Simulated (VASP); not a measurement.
Data:

```yaml
crystal:
  lattice:
    - [0.00000, 2.88859, 2.88859]
    - [2.88859, 0.00000, 2.88859]
    - [2.88859, 2.88859, 0.00000]
  atoms:
    - { symbol: Eu, position: [0.00000, 0.00000, 0.00000] }
    - { symbol: S, position: [0.50000, 0.50000, 0.50000] }
```

These are PBEsol GGA, VASP's PBE PAW potentials (set 64) (plane waves; VASP) values and carry that method's errors. Numerical set-up: 530 eV cut-off, 7×7×7 Γ-centred mesh, Gaussian smearing of 0.050 eV, potentials Eu_2 S.

The 4f electrons are frozen in the core of the lanthanide potential, so 4f levels, which can set the real gap, and their magnetism are missing.

**Question.** Give the elastic stiffness tensor with the ions relaxed (GPa, in the frame of the cell).

**Answer.** 
```tsv
	xx	yy	zz	yz	xz	xy
xx	163	16.4	16.4	0.0	0.0	0.0
yy	16.4	163	16.4	0.0	0.0	0.0
zz	16.4	16.4	163	0.0	0.0	0.0
yz	0.0	0.0	0.0	27.8	0.0	0.0
xz	0.0	0.0	0.0	0.0	27.8	0.0
xy	0.0	0.0	0.0	0.0	0.0	27.8
```

**Question.** Estimate the Hill bulk modulus, Hill shear modulus, Young's modulus, Poisson's ratio.

**Answer.** 
```
Quantity              Result
------------------  --------
Hill bulk modulus   65.1 GPa
Hill shear modulus  41.4 GPa
Young's modulus      103 GPa
Poisson's ratio        0.238
```

The compound is EuS in the rock salt structure. It was relaxed first, which changed the volume by -9 %.
